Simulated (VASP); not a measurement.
# YAgS2 (alpha-NaFeO2 type (invented)) (R-3m) in VASP: single point with PBE

Aim: the single point of YAgS2 (alpha-NaFeO2 type (invented)) with PBE.

All numbers are computed with VASP 6.6.1; they aren't measurements. Logs are shortened: lines on timing, memory, paths and dates and some standing lists are left out, and cuts for length are marked.

## 1. The cell of the first run

The structure is trigonal, space group R-3m (No. 166). The conventional cell has a = 4.052 Å, b = 4.052 Å, c = 19.849 Å, α = 90.00°, β = 90.00°, γ = 120.00°. Within 3.8 Å of Ag (site symmetry -3m) lie 6 S at 2.86 to 2.87 Å. Y (site symmetry -3m) has 6 S at 2.86 to 2.87 Å within 3.8 Å. Within 3.8 Å of S (site symmetry 3m) lie 3 Ag at 2.86 to 2.87 Å and 3 Y at 2.86 to 2.87 Å.

## 2. Single point, PBE

Input file INCAR:

```
SYSTEM = YAgS2
PREC = Accurate
ENCUT = 520
EDIFF = 1E-7
ISMEAR = 0
SIGMA = 0.1
LREAL = .False.
LASPH = .True.
NELM = 60
ALGO = Normal
ISIF = 2
LWAVE = .False.
LCHARG = .False.
GGA = PE
NBANDS = 25
```

Input file KPOINTS:

```
Automatic mesh
0
Gamma
  6 6 6
  0 0 0
```

Input file POSCAR:

```
YAgS2
1.0
    2.0258610000      1.1696310000      6.6164340000
   -2.0258610000      1.1696310000      6.6164340000
    0.0000000000     -2.3392630000      6.6164340000
Ag Y S
1 1 2
Direct
    1.0000000000      0.0000000000      0.0000000000
    0.5000000000      0.5000000000      0.5000000000
    0.2500000000      0.2500000000      0.2500000000
    0.7500000000      0.7500000000      0.7500000000
```

Potentials or basis: VASP PAW PBE potentials, release 64 (Ag, Y_sv, S).

Command:

```console
cat potpaw_PBE.64/Ag/POTCAR potpaw_PBE.64/Y_sv/POTCAR potpaw_PBE.64/S/POTCAR > POTCAR
mpirun -np 1 vasp_std > vasp.out
```

OUTCAR:

```text
SYSTEM = YAgS2
   PREC = Accurate
   ENCUT = 520
   EDIFF = 1E-7
   ISMEAR = 0
   LREAL = .False.
   LASPH = .True.
   NELM = 60
   ISIF = 2
   GGA = PE

 ion  position               nearest neighbor table
   1  0.000  0.000  0.000-   4 2.86   4 2.86   3 2.86   3 2.86   4 2.87   3 2.87
   2  0.500  0.500  0.500-   3 2.86   3 2.86   4 2.86   4 2.86   3 2.87   4 2.87
   3  0.250  0.250  0.250-   1 2.86   1 2.86   2 2.86   2 2.86   1 2.87   2 2.87
   4  0.750  0.750  0.750-   2 2.86   2 2.86   1 2.86   1 2.86   2 2.87   1 2.87

  LATTYP: Found a trigonal (rhomboedric) cell.
 ALAT       =     7.0177879951
 COS(alpha) =     0.8333333159

  Lattice vectors:

 A1 = (   2.0258610000,   1.1696310000,   6.6164340000)
 A2 = (  -2.0258610000,   1.1696310000,   6.6164340000)
 A3 = (   0.0000000000,  -2.3392630000,   6.6164340000)

Analysis of symmetry for initial positions (statically):
=====================================================================
 Subroutine PRICEL returns:
 Original cell was already a primitive cell.

 Routine SETGRP: Setting up the symmetry group for a
 trigonal (rhombohedral) supercell.

 Subroutine GETGRP returns: Found 12 space group operations
 (whereof 12 operations were pure point group operations)
 out of a pool of 12 trial point group operations.

The static configuration has the point symmetry D_3d.

Analysis of symmetry for dynamics (positions and initial velocities):
=====================================================================
 Subroutine PRICEL returns:
 Original cell was already a primitive cell.

 Routine SETGRP: Setting up the symmetry group for a
 trigonal (rhombohedral) supercell.

 Subroutine GETGRP returns: Found 12 space group operations
 (whereof 12 operations were pure point group operations)
 out of a pool of 12 trial point group operations.

The dynamic configuration has the point symmetry D_3d.

 Subroutine INISYM returns: Found 12 space group operations
 (whereof 12 operations are pure point group operations),
 and found     1 'primitive' translations

----------------------------------------------------------------------------------------

                                     Primitive cell

  volume of cell :      94.0663

  direct lattice vectors                    reciprocal lattice vectors
     2.025861000  1.169631000  6.616434000     0.246808641  0.142495043  0.050379612
    -2.025861000  1.169631000  6.616434000    -0.246808641  0.142495043  0.050379612
     0.000000000 -2.339263000  6.616434000     0.000000000 -0.284990085  0.050379591

  length of vectors
     7.017787995  7.017787995  7.017788132     0.289408790  0.289408790  0.289408797

  position of ions in fractional coordinates (direct lattice)
     0.000000000  0.000000000  0.000000000
     0.500000000  0.500000000  0.500000000
     0.250000000  0.250000000  0.250000000
     0.750000000  0.750000000  0.750000000

  ion indices of the primitive-cell ions
   primitive index   ion index
                 1           1
                 2           2
                 3           3
                 4           4

----------------------------------------------------------------------------------------

 KPOINTS: Automatic mesh

Automatic generation of k-mesh.
 Grid dimensions read from file:
 generate k-points for:    6    6    6

 Generating k-lattice:

  Cartesian coordinates                     Fractional coordinates (reciprocal lattice)
     0.041134773  0.023749174  0.008396602     0.166666667  0.000000000  0.000000000
    -0.041134773  0.023749174  0.008396602     0.000000000  0.166666667  0.000000000
     0.000000000 -0.047498348  0.008396598     0.000000000  0.000000000  0.166666667

  Length of vectors
     0.048234798  0.048234798  0.048234800

  Shift w.r.t. Gamma in fractional coordinates (k-lattice)
     0.000000000  0.000000000  0.000000000

 Subroutine IBZKPT returns following result:
 ===========================================

 Found     32 irreducible k-points:

 Following reciprocal coordinates:
            Coordinates               Weight
  0.000000  0.000000  0.000000      1.000000
  0.166667  0.000000  0.000000      6.000000
  0.333333 -0.000000  0.000000      6.000000
  0.500000  0.000000  0.000000      3.000000
  0.166667  0.166667  0.000000      6.000000
  0.333333  0.166667 -0.000000     12.000000
[... 16 lines left out ...]
  0.500000  0.500000  0.166667      6.000000
 -0.333333  0.500000  0.166667     12.000000
 [... further k-points ...]
   k-points           NKPTS =     32   k-points in BZ     NKDIM =     32   number of bands    NBANDS=     25
   number of dos      NEDOS =    301   number of ions     NIONS =      4
   total plane-waves  NPLWV = 157464
   dimension x,y,z NGX =    54 NGY =   54 NGZ =   54
   dimension x,y,z NGXF=   108 NGYF=  108 NGZF=  108
   ions per type =               1   1   2
   NGX,Y,Z   is equivalent  to a cutoff of  12.79, 12.79, 12.79 a.u.
   NGXF,Y,Z  is equivalent  to a cutoff of  25.58, 25.58, 25.58 a.u.
 SYSTEM =  YAgS2
   PREC   = accura    normal or accurate (medium, high low for compatibility)
   ISTART =      0    job   : 0-new  1-cont  2-samecut
   ICHARG =      2    charge: 1-file 2-atom 10-const
   ISPIN  =      1    spin polarized calculation?
   LNONCOLLINEAR =      F non collinear calculations
   LSORBIT =      F    spin-orbit coupling
   LASPH  =      T    aspherical Exc in radial PAW
   ENCUT  =  520.0 eV  38.22 Ry    6.18 a.u.  13.05 13.05 13.05*2*pi/ulx,y,z
   NELM   =     60;   NELMIN=  2; NELMDL= -5     # of ELM steps
   EDIFF  = 0.1E-06   stopping-criterion for ELM
   LREAL  =      F    real-space projection
   EDIFFG = 0.1E-05   stopping-criterion for IOM
   NSW    =      0    number of steps for IOM
   IBRION =     -1    ionic relax: 0-MD 1-quasi-New 2-CG
   NFREE  =      0    steps in history (QN), initial steepest desc. (CG)
   ISIF   =      2    stress and relaxation
   ISYM   =      2    0-nonsym 1-usesym 2-fastsym
   POTIM  = 0.5000    time-step for ionic-motion
   TEBEG  =    0.0;   TEEND  =   0.0 temperature during run
   PSTRESS=    0.0 pullay stress
   NELECT =      34.0000    total number of electrons
   NUPDOWN=      -1.0000    fix difference up-down
   EMIN   =  10.00;   EMAX   =-10.00  energy-range for DOS
   EFERMI =   0.00;   METHOD = LEGACY
   ISMEAR =     0;   SIGMA  =   0.10  broadening in eV -4-tet -1-fermi 0-gaus
   EFERMI_NEDOS =   21; number of points for ismear=-14 and -15
   IALGO  =     38    algorithm
   IMIX   =      4    mixing-type and parameters
     AMIX     =   0.40;   BMIX     =  1.00
     AMIX_MAG =   1.60;   BMIX_MAG =  1.00
  volume/ion in A,a.u.               =      23.52       158.70
  Fermi-wavevector in a.u.,A,eV,Ry     =   1.166156  2.203715 18.502821  1.359919
  Thomas-Fermi vector in A             =   2.302672
   LORBIT       =      0    0 simple, 1 ext, 2 COOP (PROOUT), +10 PAW based schemes
   GGA     = PE    functional components
   LHFCALC =     F    Hartree Fock is set to
   AEXX    =    0.0000 exact exchange contribution
   IVDW    =     0    specifies the selected vdW correction
   LEPSILON=     F    determine dielectric tensor
   LRPA    =     F    only Hartree local field effects (RPA)
 non-spin polarized calculation
 Gauss-broadening in eV      SIGMA  =   0.10
  energy-cutoff  :      520.00
  volume of cell :       94.07
 maximum number of plane-waves:      2567
 NGX is ok and might be reduce to    54
   NGX = 27   NGY = 27   NGZ = 27

 number of electron      34.0000003 magnetization

 Free energy of the ion-electron system (eV)
  ---------------------------------------------------
  ext. energy  EPLUGINS =         0.00000000
  ---------------------------------------------------
  free energy    TOTEN  =       -22.35816987 eV

  energy without entropy =      -22.35816987  energy(sigma->0) =      -22.35816987

 E-fermi :   4.1005     XC(G=0):  -9.7427

 val. band max:        3.6602461722   @ k =   0.5000   0.5000   0.5000
 cond. band min:       5.3904341591   @ k =   0.5000   0.5000  -0.0000
 fundamental gap:      1.7301879870
 Fermi energy:         4.1004559365

 k-point     1 :       0.0000    0.0000    0.0000
  band No.  band energies     occupation
      1     -38.9782      2.00000
      2     -18.9502      2.00000
      3     -18.8483      2.00000
      4     -18.8483      2.00000
      5      -8.4822      2.00000
      6      -7.6700      2.00000
[... 17 lines left out ...]
     24       8.4823      0.00000
     25      10.9613      0.00000

 k-point     2 :       0.1667    0.0000    0.0000
  band No.  band energies     occupation
      1     -38.9759      2.00000
      2     -18.9409      2.00000
      3     -18.8882      2.00000
      4     -18.8568      2.00000
      5      -8.3163      2.00000
      6      -7.6949      2.00000
[... 17 lines left out ...]
     24       9.1206      0.00000
     25      10.5260      0.00000

 k-point     3 :       0.3333   -0.0000    0.0000
  band No.  band energies     occupation
      1     -38.9714      2.00000
      2     -18.9673      2.00000
      3     -18.9214      2.00000
      4     -18.8738      2.00000
      5      -7.9881      2.00000
      6      -7.7084      2.00000
[... 17 lines left out ...]
     24       9.8314      0.00000
     25      10.6931      0.00000

 k-point     4 :       0.5000    0.0000    0.0000
  band No.  band energies     occupation
      1     -38.9692      2.00000
      2     -19.0056      2.00000
      3     -18.9120      2.00000
      4     -18.8822      2.00000
      5      -7.8620      2.00000
      6      -7.6611      2.00000
[... 17 lines left out ...]
     24       9.5690      0.00000
     25       9.9646      0.00000

 k-point     5 :       0.1667    0.1667    0.0000
  band No.  band energies     occupation
      1     -38.9759      2.00000
      2     -18.9410      2.00000
      3     -18.8882      2.00000
      4     -18.8568      2.00000
      5      -8.2988      2.00000
      6      -7.7170      2.00000
[... 17 lines left out ...]
     24       9.2842      0.00000
     25      10.1400      0.00000

 k-point     6 :       0.3333    0.1667   -0.0000
  band No.  band energies     occupation
      1     -38.9726      2.00000
      2     -18.9395      2.00000
      3     -18.9271      2.00000
      4     -18.8770      2.00000
      5      -8.0380      2.00000
      6      -7.7442      2.00000
[... 17 lines left out ...]
     24       9.6968      0.00000
     25      10.6435      0.00000
[... 393 lines left out ...]
 k-point    21 :      -0.3333    0.3333    0.1667
  band No.  band energies     occupation
      1     -38.9692      2.00000
      2     -18.9848      2.00000
      3     -18.9130      2.00000
      4     -18.9027      2.00000
      5      -7.8348      2.00000
      6      -7.6869      2.00000
[... 17 lines left out ...]
     24       9.7745      0.00000
     25      10.4949      0.00000

 k-point    22 :      -0.1667    0.3333    0.1667
  band No.  band energies     occupation
      1     -38.9692      2.00000
      2     -18.9848      2.00000
      3     -18.9129      2.00000
      4     -18.9027      2.00000
      5      -7.7910      2.00000
      6      -7.7351      2.00000
[... 17 lines left out ...]
     24       9.4432      0.00000
     25      11.2669      0.00000

 k-point    23 :       0.5000    0.5000    0.1667
  band No.  band energies     occupation
      1     -38.9714      2.00000
      2     -18.9673      2.00000
      3     -18.9215      2.00000
      4     -18.8738      2.00000
      5      -7.8760      2.00000
      6      -7.8228      2.00000
[... 17 lines left out ...]
     24       8.8347      0.00000
     25      11.5700      0.00000

 k-point    24 :      -0.3333    0.5000    0.1667
  band No.  band energies     occupation
      1     -38.9692      2.00000
      2     -18.9848      2.00000
      3     -18.9130      2.00000
      4     -18.9027      2.00000
      5      -7.8176      2.00000
      6      -7.7042      2.00000
[... 17 lines left out ...]
     24       9.6278      0.00000
     25      10.4354      0.00000

 [... further k-points ...]

------------------------ aborting loop because EDIFF is reached ----------------------------------------

  FORCE on cell =-STRESS in cart. coord.  units (eV):
  Direction    XX          YY          ZZ          XY          YZ          ZX
  --------------------------------------------------------------------------------------
  -------------------------------------------------------------------------------------
  Total       -2.7271594     -2.7271591     -4.5602802      0.0000000      0.0000002      0.0000000
  in kB      -46.4501622    -46.4501574    -77.6726701      0.0000000      0.0000039      0.0000000
  external PRESSURE =     -56.8576632 kB  Pullay stress =       0.0000000 kB

 VOLUME and BASIS-vectors are now :
 -----------------------------------------------------------------------------
  energy-cutoff  :      520.00
  volume of cell :       94.07
      direct lattice vectors                 reciprocal lattice vectors
     2.025861000  1.169631000  6.616434000     0.246808641  0.142495043  0.050379612
    -2.025861000  1.169631000  6.616434000    -0.246808641  0.142495043  0.050379612
     0.000000000 -2.339263000  6.616434000     0.000000000 -0.284990085  0.050379591

 POSITION                                       TOTAL-FORCE (eV/Angst)
 -----------------------------------------------------------------------------------
      0.00000      0.00000      0.00000        -0.000000     -0.000000      0.000000
      0.00000     -0.00000      9.92465         0.000000     -0.000000      0.000000
      0.00000     -0.00000      4.96233        -0.000000      0.000000     -0.891598
      0.00000     -0.00000     14.88698        -0.000000     -0.000000      0.891598
 -----------------------------------------------------------------------------------
    total drift:                                0.000000     -0.000000      0.000000

  FREE ENERGIE OF THE ION-ELECTRON SYSTEM (eV)
  ---------------------------------------------------
  free  energy   TOTEN  =       -22.3581698725 eV

  energy  without entropy=      -22.3581698725  energy(sigma->0) =      -22.35816987
```

It took 3.3 min on 1 thread of Intel Xeon Platinum 8375C at 2.90GHz (Ice Lake), shared host; peak memory 0.45 GiB.

Results:

| Quantity | Value |
| --- | --- |
| Free energy | -22.3582 eV |
| Pressure | -5.7 GPa |
| Largest force | 0.892 eV/Å |
| Band gap on the k mesh | 1.73 eV, indirect (least direct gap 2.16 eV) |

Forces on the atoms (eV/Å):
```
Ag   0.000  0.000  0.000
Y    0.000  0.000  0.000
S    0.000  0.000 -0.892
S    0.000  0.000  0.892
```

A k mesh can miss the band edges. Expect the measured gap to be larger: semilocal functionals such as PBE lack the derivative discontinuity.
